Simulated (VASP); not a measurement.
# LiGeN (C2/m) in VASP: relaxation of cell and atoms with PBE

Aim: the relaxation of cell and atoms of LiGeN with PBE.

Everything below comes from runs of VASP 6.6.1. Logs are shortened: lines on timing, memory, paths and dates and some standing lists are left out, and cuts for length are marked.

## Step 1: The crystal as given

The structure is monoclinic, space group C2/m (No. 12). The conventional cell has a = 3.650 Å, b = 5.066 Å, c = 4.650 Å, α = 90.00°, β = 108.26°, γ = 90.00°. Around Li (site symmetry 2/m) lie 2 Ge at 2.32 Å and 2 N at 2.47 Å. Ge (site symmetry 2/m) is surrounded by 2 N at 1.82 Å. N (site symmetry 2/m) is surrounded by 2 Ge at 1.82 Å.

The cell was built by a generator and needn't be a form met in nature.

## Step 2: Relaxation of cell and atoms, PBE

INCAR reads:

```
ALGO     = Fast           # electronic algorithm
EDIFF    = 1E-4           # SCF threshold, eV
EDIFFG   = -0.08          # ionic threshold
ENCUT    = 520            # plane-wave cutoff, eV
GGA      = PE             # functional
IBRION   = 2              # ionic algorithm
ISIF     = 3              # what is computed and relaxed
ISMEAR   = 0              # smearing method
LASPH    = True           # aspherical terms in the spheres
LCHARG   = False          # write CHGCAR
LREAL    = False          # projectors in reciprocal space
LWAVE    = False          # write WAVECAR
NELM     = 60             # most SCF steps
NSW      = 24             # ionic steps
PREC     = Normal         # precision mode
SIGMA    = 0.15           # smearing width, eV
```

KPOINTS reads:

```
k-points
0
Gamma
  5 5 4
```

POSCAR reads:

```
LiGeN
1.0
    1.8247697200     -2.5329017400      0.0000000000
    1.8247697200      2.5329017400      0.0000000000
   -1.4567271100      0.0000000000      4.4159137200
Li Ge N
1 1 1
Direct
    0.0000000000      0.0000000000      0.0000000000
    0.0000000000      0.0000000000      0.5000000000
    0.5000000000      0.5000000000      0.5000000000
```

Potentials or basis: VASP PAW PBE potentials, release 64 (Li_sv, Ge_d, N).

Run with:

```sh
$ cat potpaw_PBE.64/Li_sv/POTCAR potpaw_PBE.64/Ge_d/POTCAR potpaw_PBE.64/N/POTCAR > POTCAR
$ mpirun -np 1 vasp_std > vasp.out
```

OUTCAR:

```text
EDIFF = 1E-4
   EDIFFG = -0.08
   ENCUT = 520
   GGA = PE
   IBRION = 2
   ISIF = 3
   ISMEAR = 0
   LASPH = True
   LREAL = False
   NELM = 60
   NSW = 24
   PREC = Normal

 ion  position               nearest neighbor table
   1  0.000  0.000  0.000-   2 2.32   2 2.32
   2  0.000  0.000  0.500-   3 1.82   3 1.82   1 2.32   1 2.32
   3  0.500  0.500  0.500-   2 1.82   2 1.82

  LATTYP: Found a base centered monoclinic cell.
 ALAT       =     3.6495394400
 B/A-ratio  =     1.3880665118
 C/A-ratio  =     1.2741288913
 COS(beta)  =    -0.3132757495

  Lattice vectors:

 A1 = (   1.8247697200,  -2.5329017400,   0.0000000000)
 A2 = (   1.8247697200,   2.5329017400,   0.0000000000)
 A3 = (  -1.4567271100,   0.0000000000,   4.4159137200)

Analysis of symmetry for initial positions (statically):
=====================================================================
 Subroutine PRICEL returns:
 Original cell was already a primitive cell.

 Routine SETGRP: Setting up the symmetry group for a
 base centered monoclinic supercell.

 Subroutine GETGRP returns: Found  4 space group operations
 (whereof  4 operations were pure point group operations)
 out of a pool of  4 trial point group operations.

The static configuration has the point symmetry C_2h.

Analysis of symmetry for dynamics (positions and initial velocities):
=====================================================================
 Subroutine PRICEL returns:
 Original cell was already a primitive cell.

 Routine SETGRP: Setting up the symmetry group for a
 base centered monoclinic supercell.

 Subroutine GETGRP returns: Found  4 space group operations
 (whereof  4 operations were pure point group operations)
 out of a pool of  4 trial point group operations.

The dynamic configuration has the point symmetry C_2h.

 Subroutine INISYM returns: Found  4 space group operations
 (whereof  4 operations are pure point group operations),
 and found     1 'primitive' translations

----------------------------------------------------------------------------------------

                                     Primitive cell

  volume of cell :      40.8204

  direct lattice vectors                    reciprocal lattice vectors
     1.824769720 -2.532901740  0.000000000     0.274007177 -0.197402052  0.090389828
     1.824769720  2.532901740  0.000000000     0.274007177  0.197402052  0.090389828
    -1.456727110  0.000000000  4.415913720     0.000000000  0.000000000  0.226453700

  length of vectors
     3.121758440  3.121758440  4.649983640     0.349596659  0.349596659  0.226453700

[... 86 lines left out ...]
   IBRION =      2    ionic relax: 0-MD 1-quasi-New 2-CG
   NFREE  =      1    steps in history (QN), initial steepest desc. (CG)
   ISIF   =      3    stress and relaxation
   ISYM   =      2    0-nonsym 1-usesym 2-fastsym
   POTIM  = 0.5000    time-step for ionic-motion
   TEBEG  =    0.0;   TEEND  =   0.0 temperature during run
   PSTRESS=    0.0 pullay stress
   NELECT =      22.0000    total number of electrons
   NUPDOWN=      -1.0000    fix difference up-down
   EMIN   =  10.00;   EMAX   =-10.00  energy-range for DOS
   EFERMI =   0.00;   METHOD = LEGACY
   ISMEAR =     0;   SIGMA  =   0.15  broadening in eV -4-tet -1-fermi 0-gaus
   EFERMI_NEDOS =   21; number of points for ismear=-14 and -15
   IALGO  =     68    algorithm
   IMIX   =      4    mixing-type and parameters
     AMIX     =   0.40;   BMIX     =  1.00
     AMIX_MAG =   1.60;   BMIX_MAG =  1.00
  volume/ion in A,a.u.               =      13.61        91.82
  Fermi-wavevector in a.u.,A,eV,Ry     =   1.332263  2.517613 24.149327  1.774925
  Thomas-Fermi vector in A             =   2.461211
   LORBIT       =      0    0 simple, 1 ext, 2 COOP (PROOUT), +10 PAW based schemes
   GGA     = PE    functional components
   LHFCALC =     F    Hartree Fock is set to
   AEXX    =    0.0000 exact exchange contribution
   IVDW    =     0    specifies the selected vdW correction
   LEPSILON=     F    determine dielectric tensor
   LRPA    =     F    only Hartree local field effects (RPA)
 conjugate gradient relaxation of ions
 non-spin polarized calculation
 RMM-DIIS sequential band-by-band and
 Gauss-broadening in eV      SIGMA  =   0.15
  energy-cutoff  :      520.00
  volume of cell :       40.82
 maximum number of plane-waves:      1112
   NGX = 11   NGY = 11   NGZ = 17

--------------------------------------- Ionic step        1  -------------------------------------------

 number of electron      21.9999986 magnetization

 Free energy of the ion-electron system (eV)
  ---------------------------------------------------
  ext. energy  EPLUGINS =         0.00000000
  ---------------------------------------------------
  free energy    TOTEN  =       -12.51958186 eV

  energy without entropy =      -12.51129167  energy(sigma->0) =      -12.51543676

------------------------ aborting loop because EDIFF is reached ----------------------------------------

  FORCE on cell =-STRESS in cart. coord.  units (eV):
  Direction    XX          YY          ZZ          XY          YZ          ZX
  --------------------------------------------------------------------------------------
  -------------------------------------------------------------------------------------
  Total        9.8284871      0.1329065      2.9433143      0.0000000      0.0000000     -3.1317711
  in kB      385.7627328      5.2165080    115.5234737      0.0000000      0.0000000   -122.9203010
  external PRESSURE =     168.8342381 kB  Pullay stress =       0.0000000 kB
[... 965 lines left out ...]
      4     -20.1063      2.00000
      5     -20.1042      2.00000
      6     -20.0603      2.00000
      7     -10.8926      2.00000
      8      -3.3160      2.00000
      9       0.3256      2.00000
     10       0.5636      2.00000
     11       4.6634      1.77557
     12       6.5143      0.00000
     13      12.1898      0.00000
     14      12.5910      0.00000
     15      15.0917      0.00000

 [... further k-points ...]

[... ionic steps 4 to 15 ...]

--------------------------------------- Ionic step       16  -------------------------------------------

 number of electron      22.0000046 magnetization

------------------------ aborting loop because EDIFF is reached ----------------------------------------
[... 69 lines left out ...]
--------------------------------------- Ionic step       18  -------------------------------------------

 number of electron      22.0000046 magnetization

 Free energy of the ion-electron system (eV)
  ---------------------------------------------------
  ext. energy  EPLUGINS =         0.00000000
  ---------------------------------------------------
  free energy    TOTEN  =       -14.00572689 eV

  energy without entropy =      -13.99142211  energy(sigma->0) =      -13.99857450

 E-fermi :   5.4594     XC(G=0): -10.4436

 val. band max:        5.4123484474   @ k =   0.4000   0.2000   0.5000
 cond. band min:       5.4673992832   @ k =  -0.2000  -0.2000   0.2500
 fundamental gap:      0.0550508358
 Fermi energy:         5.4593623703
[... 462 lines left out ...]
  FREE ENERGIE OF THE ION-ELECTRON SYSTEM (eV)
  ---------------------------------------------------
  free  energy   TOTEN  =       -14.0057268865 eV

  energy  without entropy=      -13.9914221147  energy(sigma->0) =      -13.99857450

 reached required accuracy - stopping structural energy minimisation
```

CONTCAR:

```text
LiGeN
   1.00000000000000
     1.9886954312692258   -2.3269814350382303   -0.4824347092605997
     1.9886954312692258    2.3269814350382303   -0.4824347092605997
    -2.7978977599644677    0.0000000000000000    4.7104588987163778
  Li              Ge              N
     1     1     1
Direct
     0.0000000000000000    0.0000000000000000    0.0000000000000000
     0.0000000000000000    0.0000000000000000    0.5000000000000000
     0.5000000000000000    0.5000000000000000    0.5000000000000000

  0.00000000E+00  0.00000000E+00  0.00000000E+00
  0.00000000E+00  0.00000000E+00  0.00000000E+00
  0.00000000E+00  0.00000000E+00  0.00000000E+00
```

Wall time 3.8 min (1 thread of Intel Xeon Platinum 8175M at 2.50GHz (Skylake/Cascade Lake), shared host); peak memory 0.15 GiB.

These settings aren't checked as converged: the numbers below hold their error.

What came out:

| Property | Result |
| --- | --- |
| Free energy | -14.0057 eV |
| Relaxed volume | 12.44 Å³/atom |
| Relaxed cell | a = 3.099 Å, b = 3.099 Å, c = 5.479 Å, α = 117.49°, β = 117.49°, γ = 97.34° |
| Space group after relaxing (to 0.05 Å) | C2/m (No. 12) |
| Energy gained by relaxing | 495.4 meV/atom |
| Ionic steps | 18 |
| Band gap on the k mesh | none (metal or under the smearing width) |

Caveat: the k mesh is coarse (spacing up to 0.44 Å⁻¹), so the values aren't converged; the cutoff is under 1.25 times the usual one of these potentials, so pressure, stress and relaxed cells hold a basis-set (Pulay) error.
